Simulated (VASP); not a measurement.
# Sn: which input changes matter

Which changes to a sound input spoil a run on Sn, which are harmless, and which give a warning? All runs use PBE. The start is a cell from a database of measured crystal structures.

Main program and level: VASP 6.6.1; PBE; plane waves and PAW (Sn_d).

The database entry behind the starting cell differs from later determinations by our own check (about 0.15 % long, nanocrystals), so it need not match the best structure at ambient conditions.

### Step 1. Starting point

Symmetry: I4_1/amd, No. 141, tetragonal system. The conventional cell has a = 5.839 Å, b = 5.839 Å, c = 3.188 Å, α = 90.00°, β = 90.00°, γ = 90.00°. Sn has 6 Sn at 3.03 to 3.19 Å nearest.

### Step 2. Reference run

A single point writes out density, ELF and potential. PBE, the usual starting point, adds the gradient of the density.

Contents of INCAR:

```
SYSTEM = Sn
PREC = Accurate
ENCUT = 400
EDIFF = 1E-06
NELM = 100
ISMEAR = -1
SIGMA = 0.05
LREAL = .FALSE.
ALGO = Normal
GGA = PE
NBANDS = 20
LORBIT = 11
LWAVE = .FALSE.
LCHARG = .TRUE.
ISIF = 2
LELF = .TRUE.
LVHAR = .TRUE.
```

Contents of POSCAR:

```
Sn
1.0
   -2.9196440750      2.9196440750      1.5938000000
    2.9196440750     -2.9196440750      1.5938000000
    2.9196440750      2.9196440750     -1.5938000000
Sn
2
Direct
    0.0000000000      0.0000000000      0.0000000000
    0.7500000000      0.2500000000      0.5000000000
```

Contents of KPOINTS:

```
Automatic mesh
0
Gamma
7 7 7
0 0 0
```

Potentials, in the order of the species: Sn_d (PBE family, release 64).

Started as:

```
$ mpirun -np 2 vasp_std
```

What it wrote:

```text
[banner, memory and clock lines left out]
running    2 mpi-ranks, on    1 nodes
 distrk:  each k-point on    2 cores,    1 groups
 distr:  one band on    1 cores,    2 groups

 POSCAR found type information on POSCAR Sn
 POSCAR found :  1 types and       2 ions
 LDA part: xc-table for (Slater+PW92), standard interpolation
 POSCAR, INCAR and KPOINTS ok, starting setup
 FFT: planning ... GRIDC
 FFT: planning ... GRID_SOFT
 FFT: planning ... GRID
 WAVECAR not read
 entering main loop
       N       E                     dE             d eps       ncg     rms          rms(c)
DAV:   1     0.199414333214E+03    0.19941E+03   -0.12837E+04  1624   0.188E+03
DAV:   2     0.116960827383E+02   -0.18772E+03   -0.18449E+03  1604   0.407E+02
DAV:   3    -0.705940546455E+01   -0.18755E+02   -0.18548E+02  1828   0.127E+02
DAV:   4    -0.762508386172E+01   -0.56568E+00   -0.56530E+00  1784   0.248E+01
DAV:   5    -0.764739465803E+01   -0.22311E-01   -0.22310E-01  2260   0.449E+00    0.238E+00
DAV:   6    -0.763098300092E+01    0.16412E-01   -0.32410E-02  2168   0.261E+00    0.133E+00
DAV:   7    -0.762678603465E+01    0.41970E-02   -0.19435E-02  2172   0.203E+00    0.167E-01
DAV:   8    -0.762671102078E+01    0.75014E-04   -0.20263E-03  1984   0.616E-01    0.382E-02
DAV:   9    -0.762671546648E+01   -0.44457E-05   -0.58839E-05  2152   0.716E-02    0.164E-02
DAV:  10    -0.762671434971E+01    0.11168E-05   -0.85595E-06  2032   0.389E-02    0.122E-03
DAV:  11    -0.762671464088E+01   -0.29116E-06   -0.41454E-07  1084   0.928E-03
   1 F= -.76267146E+01 E0= -.76218340E+01  d E =-.976119E-02
```

Wall time 10 s (2 MPI ranks of Intel Xeon 6975P-C (Granite Rapids), shared host); peak memory 0.27 GiB.

Lines that name or quote the potential files are left out of all logs, and their timing lines are given in words.

Parts of OUTCAR (step 2):

```text
ion  position               nearest neighbor table
   1  0.000  0.000  0.000-   2 3.03   2 3.03   2 3.03   2 3.03
   2  0.750  0.250  0.500-   1 3.03   1 3.03   1 3.03   1 3.03

  LATTYP: Found a body centered tetragonal cell.
 ALAT       =     5.8392881500
 C/A-ratio  =     0.5458884573

 Subroutine GETGRP returns: Found 16 space group operations
 (whereof  8 operations were pure point group operations)

The static configuration has the point symmetry D_2d.
 The point group associated with its full space group is D_4h.

 Found     40 irreducible k-points:

   k-points           NKPTS =     40   k-points in BZ     NKDIM =     40   number of bands    NBANDS=     20

   dimension x,y,z NGX =    30 NGY =   30 NGZ =   30
   dimension x,y,z NGXF=    60 NGYF=   60 NGZF=   60

   ENCUT  =  400.0 eV  29.40 Ry    5.42 a.u.   7.22  7.22  7.22*2*pi/ulx,y,z

   NELECT =      28.0000    total number of electrons

 k-points in reciprocal lattice and weights: Automatic mesh
   0.00000000  0.00000000  0.00000000       0.003
   0.14285714  0.00000000 -0.00000000       0.023
   0.28571429  0.00000000  0.00000000       0.023
   0.42857143 -0.00000000  0.00000000       0.023
   0.14285714  0.14285714 -0.00000000       0.023
   0.28571429  0.14285714 -0.00000000       0.047
   0.42857143  0.14285714  0.00000000       0.047
  -0.42857143  0.14285714 -0.00000000       0.047
  -0.28571429  0.14285714 -0.00000000       0.047
[...]
-0.42857143  0.42857143  0.42857143       0.012
  -0.42857143 -0.42857143  0.42857143       0.006

 average (electrostatic) potential at core
       1 -99.0850       2 -99.0850

 E-fermi :   7.9093

 k-point     1 :       0.0000    0.0000    0.0000
  band No.  band energies     occupation
    ...
     10     -13.2089      2.00000
     11      -3.1659      2.00000
     12       4.3429      2.00000
     13       5.9904      2.00000
     14       5.9904      2.00000
     15      10.9400      0.00000
     16      14.1961      0.00000
     17      14.1961      0.00000
     18      14.7660      0.00000
     19      14.8668      0.00000
    ...

 k-point     2 :       0.1429    0.0000   -0.0000
  band No.  band energies     occupation
    ...
     10     -13.2217      2.00000
     11      -2.7622      2.00000
     12       3.9378      2.00000
     13       6.0315      2.00000
     14       7.1486      2.00000
     15      11.6027      0.00000
     16      11.8088      0.00000
     17      12.3649      0.00000
     18      13.3460      0.00000
     19      13.9895      0.00000
    ...

 k-point     3 :       0.2857    0.0000    0.0000
  band No.  band energies     occupation
    ...
     10     -13.2498      2.00000
     11      -1.5566      2.00000
     12       3.7557      2.00000
     13       6.2758      2.00000
     14       7.7467      1.92545
     15       8.9301      0.00000
     16       9.8705      0.00000
     17      11.9903      0.00000
     18      12.0224      0.00000
     19      13.6958      0.00000
    ...

  Total        0.6680233      0.6680233      0.7980408      0.0000000      0.0000000      0.0000000
  in kB       19.6946626     19.6946626     23.5278387      0.0000000      0.0000000      0.0000000
  external PRESSURE =      20.9723880 kB  Pullay stress =       0.0000000 kB

  energy-cutoff  :      400.00
  volume of cell :       54.34
      direct lattice vectors                 reciprocal lattice vectors
    -2.919644075  2.919644075  1.593800000     0.000000000  0.171253751  0.313715648
     2.919644075 -2.919644075  1.593800000     0.171253751  0.000000000  0.313715648
     2.919644075  2.919644075 -1.593800000     0.171253751  0.171253751  0.000000000

 POSITION                                       TOTAL-FORCE (eV/Angst)
 -----------------------------------------------------------------------------------
      0.00000      0.00000      0.00000         0.000000      0.000000      0.000000
      0.00000      2.91964      0.79690        -0.000000     -0.000000     -0.000000
 -----------------------------------------------------------------------------------
    total drift:                                0.000000      0.000000      0.000000

  FREE ENERGIE OF THE ION-ELECTRON SYSTEM (eV)
  ---------------------------------------------------
  free  energy   TOTEN  =        -7.6267146409 eV

  energy  without entropy=       -7.6169534556  energy(sigma->0) =       -7.62183405

 total charge
# of ion       s       p       d       tot
------------------------------------------
    1        1.235   1.013   9.976  12.224
    2        1.235   1.013   9.976  12.224
--------------------------------------------------
tot          2.470   2.026  19.952  24.448

[... 3 further parts left out ...]
```

The k-mesh is coarse for a metal. At this level the cell is under a pressure of 2.1 GPa, so at these settings it is away from equilibrium.

Numbers from this step:

```yaml
scf_cycles: 11
electrons: 28
bands: 20
irreducible_k_points: 40
symmetry_operations: 16
free_energy_toten: -7.627 eV
energy_at_zero_smearing: -7.622 eV
fermi_energy: 7.909 eV
pressure: 2.097 GPa
metallic: yes
```

ELF in the ac plane of the conventional cell at fractional y = 0.000, with atoms of Sn within 0.2 Å of it. It is the smooth field of the valence electrons, not physical close to the nuclei.

Ten even steps from '_' (0.12) to '@' (0.50), each cell a mean:
```
__::##%%@@%%##--::++%%@@@@%%++__
++####@@@@%%==__....##%%@@%%##**
############++____::########**##
##**++--==**##++++****++====**##
##**==::..==**####**++::..--++**
####++--::--++####**==::::++**##
::++##**++++**######**++******--
::..####@@############%%%%%%==__
```
Columns run along a (5.8 Å), rows up along c (3.2 Å), edges of the conventional cell, whose origin can differ from the input's. Atoms in or near the plane, at fractional coordinates: Sn at (0.00, 0.00), Sn at (0.50, 0.75).

Electrostatic potential energy in the ac plane of the conventional cell at fractional y = 0.000, with atoms of Sn within 0.2 Å of it. With pseudopotentials it is smooth inside the atoms' cores, unlike the true potential.

Ten even steps from '0' (-99 eV) to '9' (2 eV), each cell a mean:
```
0269985224799840
4589983001699974
8999984002699998
9999997445899999
9999999889999999
7899999999999987
2479999999999852
0169998778999830
```
Columns run along a (5.8 Å; values clipped at the 3rd and 97th percentile), rows up along c (3.2 Å), edges of the conventional cell, whose origin can differ from the input's. Atoms in or near the plane, at fractional coordinates: Sn at (0.00, 0.00), Sn at (0.50, 0.75).

Valence density in the ac plane of the conventional cell at fractional y = 0.000, with atoms of Sn within 0.2 Å of it. It is the smooth field of the valence electrons, not physical close to the nuclei.

Ten even steps from '_' (0 e/Å³) to '@' (10 e/Å³), each cell a mean:
```
%%==________..--==::________::**
::..________::%%@@++..________::
____________::**%%==____________
______________::::..____________
________________________________
________________________________
==::________________________..--
@@++..______________________::%%
```
Columns run along a (5.8 Å), rows up along c (3.2 Å), edges of the conventional cell, whose origin can differ from the input's. Atoms in or near the plane, at fractional coordinates: Sn at (0.00, 0.00), Sn at (0.50, 0.75).

The pressure is 2.10 GPa and the largest force 0.000 eV/Å, so the cell is not at a minimum at these settings.

### Step 3. Self-consistent run (PBE), changed input

A single point gives energy, forces and stress at these settings. Some settings are moved from the usual, to see what they do.

Contents of INCAR:

```
SYSTEM = Sn
PREC = Accurate
ENCUT = 600
EDIFF = 1E-06
NELM = 100
ISMEAR = -1
SIGMA = 0.05
LREAL = .FALSE.
ALGO = Normal
GGA = PE
NBANDS = 20
LORBIT = 11
LWAVE = .FALSE.
LCHARG = .FALSE.
KPAR = 2
ISIF = 2
LMAXMIX = 4
```

POSCAR is that of step 2.

KPOINTS is that of step 2.

Started as:

```
$ mpirun -np 2 vasp_std
```

What it wrote:

```text
[banner, memory and clock lines left out]
running    2 mpi-ranks, on    1 nodes
 distrk:  each k-point on    1 cores,    2 groups
 distr:  one band on    1 cores,    1 groups

 POSCAR found type information on POSCAR Sn
 POSCAR found :  1 types and       2 ions
 LDA part: xc-table for (Slater+PW92), standard interpolation
 POSCAR, INCAR and KPOINTS ok, starting setup
 FFT: planning ... GRIDC
 FFT: planning ... GRID_SOFT
 FFT: planning ... GRID
 WAVECAR not read
 entering main loop
       N       E                     dE             d eps       ncg     rms          rms(c)
DAV:   1     0.225260352917E+03    0.22526E+03   -0.15819E+04  1612   0.239E+03
DAV:   2     0.151512462205E+02   -0.21011E+03   -0.20660E+03  1604   0.482E+02
DAV:   3    -0.690411148716E+01   -0.22055E+02   -0.21865E+02  1792   0.142E+02
DAV:   4    -0.761904766817E+01   -0.71494E+00   -0.71412E+00  1844   0.279E+01
DAV:   5    -0.764732645228E+01   -0.28279E-01   -0.28278E-01  2188   0.526E+00    0.239E+00
DAV:   6    -0.763112335793E+01    0.16203E-01   -0.35565E-02  2192   0.266E+00    0.133E+00
DAV:   7    -0.762687391552E+01    0.42494E-02   -0.19239E-02  2164   0.202E+00    0.171E-01
DAV:   8    -0.762681264052E+01    0.61275E-04   -0.19674E-03  1964   0.602E-01    0.420E-02
DAV:   9    -0.762681810970E+01   -0.54692E-05   -0.62079E-05  2200   0.738E-02    0.195E-02
DAV:  10    -0.762681665094E+01    0.14588E-05   -0.93601E-06  2052   0.418E-02    0.124E-03
DAV:  11    -0.762681702619E+01   -0.37524E-06   -0.43073E-07  1088   0.947E-03
   1 F= -.76268170E+01 E0= -.76219364E+01  d E =-.976134E-02
```

It took 13 s on 2 MPI ranks; peak memory 0.41 GiB.

OUTCAR, selected parts (step 3):

```text
 Found     40 irreducible k-points:

   dimension x,y,z NGX =    36 NGY =   36 NGZ =   36
   dimension x,y,z NGXF=    72 NGYF=   72 NGZF=   72

   ENCUT  =  600.0 eV  44.10 Ry    6.64 a.u.   8.84  8.84  8.84*2*pi/ulx,y,z

   NELECT =      28.0000    total number of electrons

 E-fermi :   7.9090

 k-point     1 :       0.0000    0.0000    0.0000
  band No.  band energies     occupation
    ...
     10     -13.2095      2.00000
     11      -3.1662      2.00000
     12       4.3424      2.00000
     13       5.9902      2.00000
     14       5.9902      2.00000
     15      10.9398      0.00000
     16      14.1958      0.00000
     17      14.1958      0.00000
     18      14.7657      0.00000
     19      14.8665      0.00000
    ...

 k-point     2 :       0.1429    0.0000   -0.0000
  band No.  band energies     occupation
    ...
     10     -13.2224      2.00000
     11      -2.7625      2.00000
     12       3.9373      2.00000
     13       6.0313      2.00000
     14       7.1483      2.00000
     15      11.6025      0.00000
     16      11.8085      0.00000
     17      12.3646      0.00000
     18      13.3457      0.00000
     19      13.9892      0.00000
    ...

  Total        0.6902687      0.6902687      0.8204323      0.0000000      0.0000000     -0.0000000
  in kB       20.3505018     20.3505018     24.1879849      0.0000000      0.0000000     -0.0000000
  external PRESSURE =      21.6296628 kB  Pullay stress =       0.0000000 kB

  energy-cutoff  :      600.00
  volume of cell :       54.34
      direct lattice vectors                 reciprocal lattice vectors
    -2.919644075  2.919644075  1.593800000     0.000000000  0.171253751  0.313715648
     2.919644075 -2.919644075  1.593800000     0.171253751  0.000000000  0.313715648
     2.919644075  2.919644075 -1.593800000     0.171253751  0.171253751  0.000000000

 POSITION                                       TOTAL-FORCE (eV/Angst)
 -----------------------------------------------------------------------------------
      0.00000      0.00000      0.00000         0.000000      0.000000     -0.000000
      0.00000      2.91964      0.79690        -0.000000     -0.000000      0.000000
 -----------------------------------------------------------------------------------
    total drift:                               -0.000000      0.000000     -0.000000

  FREE ENERGIE OF THE ION-ELECTRON SYSTEM (eV)
  ---------------------------------------------------
  free  energy   TOTEN  =        -7.6268170262 eV

  energy  without entropy=       -7.6170556882  energy(sigma->0) =       -7.62193636

[... 7 parts as in an earlier step ...]

[... 5 further parts left out ...]
```

LMAXMIX acts on the way to self-consistency or on speed; a fully converged result doesn't depend on them, though slow mixing can meet EDIFF with the stress still off. At this level the cell is under a pressure of 2.2 GPa, so at these settings it is away from equilibrium.

This step gave:

```
pressure : 2.163 GPa
```

Against the reference run the energy at zero smearing moves by -0.05 meV an atom and the pressure by +0.07 GPa.

### Step 4. A single point (PBE), changed input

This run is made with a changed input; what comes of it follows.

Contents of INCAR:

```
SYSTEM = Sn
PREC = Accurate
ENCUT = 400
EDIFF = 1E-06
NELM = 93
ISMEAR = -1
SIGMA = 0.05
LREAL = .FALSE.
ALGO = Normal
GGA = QQ
NBANDS = 20
LORBIT = 11
LWAVE = .FALSE.
LCHARG = .FALSE.
KPAR = 2
ISIF = 2
```

POSCAR is that of step 3.

KPOINTS is that of step 3.

Started as:

```
$ mpirun -np 2 vasp_std
```

What it wrote:

```text
[banner, memory and clock lines left out]
running    2 mpi-ranks, on    1 nodes
[...]
|                                                                             |
|     EEEEEEE  RRRRRR   RRRRRR   OOOOOOO  RRRRRR      ###     ###     ###     |
|     E        R     R  R     R  O     O  R     R     ###     ###     ###     |
|     E        R     R  R     R  O     O  R     R     ###     ###     ###     |
|     EEEEE    RRRRRR   RRRRRR   O     O  RRRRRR       #       #       #      |
|     E        R   R    R   R    O     O  R   R                               |
|     E        R    R   R    R   O     O  R    R      ###     ###     ###     |
|     EEEEEEE  R     R  R     R  OOOOOOO  R     R     ###     ###     ###     |
|                                                                             |
|     Error: One of the selected functionals does not exist.                  |
|                                                                             |
|       ---->  I REFUSE TO CONTINUE WITH THIS SICK JOB ... BYE!!! <----       |
|                                                                             |

1
1
```

Elapsed: 2.8 s, on 2 MPI ranks.

VASP stopped before it finished a first electronic cycle.

VASP's message: “Error: One of the selected functionals does not exist.”. No number of this run is used.

The fault in the input: unknown functional word (GGA = "QQ"). Use a GGA word that VASP lists.

### Step 5. Self-consistent run (PBE), changed input, try 2

A single point gives energy, forces and stress at these settings. Some settings are moved from the usual, to see what they do.

INCAR, as its differences from that of step 4:

```diff
@@ -4,3 +4,3 @@
 EDIFF = 1E-06
-NELM = 93
+NELM = 100
 ISMEAR = -1
@@ -9,3 +9,3 @@
 ALGO = Normal
-GGA = QQ
+GGA = PE
 NBANDS = 20
@@ -16 +16,3 @@
 ISIF = 2
+NELMIN = 4
+ISYM = 3
```

POSCAR is that of step 4.

KPOINTS is that of step 4.

Started as:

```
$ mpirun -np 2 vasp_std
```

What it wrote:

```text
[... set-up lines as in an earlier step ...]
 entering main loop
       N       E                     dE             d eps       ncg     rms          rms(c)
DAV:   1     0.199414333212E+03    0.19941E+03   -0.12837E+04  1624   0.188E+03
DAV:   2     0.116960827385E+02   -0.18772E+03   -0.18449E+03  1604   0.407E+02
DAV:   3    -0.705940546443E+01   -0.18755E+02   -0.18548E+02  1828   0.127E+02
DAV:   4    -0.762508386234E+01   -0.56568E+00   -0.56530E+00  1784   0.248E+01
DAV:   5    -0.764739465827E+01   -0.22311E-01   -0.22310E-01  2260   0.449E+00 -----------------------------------------------------------------------------
|                     _     ____    _    _    _____     _                     |
|                    | |   |  _ \  | |  | |  / ____|   | |                    |
|                    | |   | |_) | | |  | | | |  __    | |                    |
|                    |_|   |  _ <  | |  | | | | |_ |   |_|                    |
|                     _    | |_) | | |__| | | |__| |    _                     |
|                    (_)   |____/   \____/   \_____|   (_)                    |
|                                                                             |
|                                                                             |
|     internal error in CHECK_FULL_KPOINTS: KPOINTS_FULL not properly         |
|     initialised                                                             |
|                                                                             |
|     If you are not a developer, you should not encounter this problem.      |
|     Please submit a bug report.                                             |
|                                                                             |
 -----------------------------------------------------------------------------

 -----------------------------------------------------------------------------
|                     _     ____    _    _    _____     _                     |
|                    | |   |  _ \  | |  | |  / ____|   | |                    |
|                    | |   | |_) | | |  | | | |  __    | |                    |
|                    |_|   |  _ <  | |  | | | | |_ |   |_|                    |
|                     _    | |_) | | |__| | | |__| |    _                     |
|                    (_)   |____/   \____/   \_____|   (_)                    |
|                                                                             |
|                                                                             |
|     internal error in CHECK_FULL_KPOINTS: KPOINTS_FULL not properly         |
|     initialised                                                             |
|                                                                             |
|     If you are not a developer, you should not encounter this problem.      |
|     Please submit a bug report.                                             |
|                                                                             |
 -----------------------------------------------------------------------------

1
1
```

Wall time 7.2 s (2 MPI ranks).

The run ended with an error.

VASP's message: “internal error in CHECK_FULL_KPOINTS: KPOINTS_FULL not properly initialised”. No number of this run is used.

ISYM = 3 is meant for hybrids and fails here together with this job; the default ISYM avoids it.

(Continued in part 2 of 3.)

[Lines on the potential files, build, host, timing and source positions are cut from VASP's logs without a mark.]

[Logs are printed without paths, hosts, clocks, repeated set-up lines and the standing remarks that a program may print on its own settings, such as how far it seeks lower states.]

[Hosts, paths, dates, database ids (printed as entryN), source tags and the programs' standing remarks are cut or masked in the printed files.]

[A measured line is paired with the nearest computed mode of its activity, which favours agreement.]

[In band tables of VASP the shares of atoms and orbitals are scaled to a sum of 1 inside the atoms' spheres.]
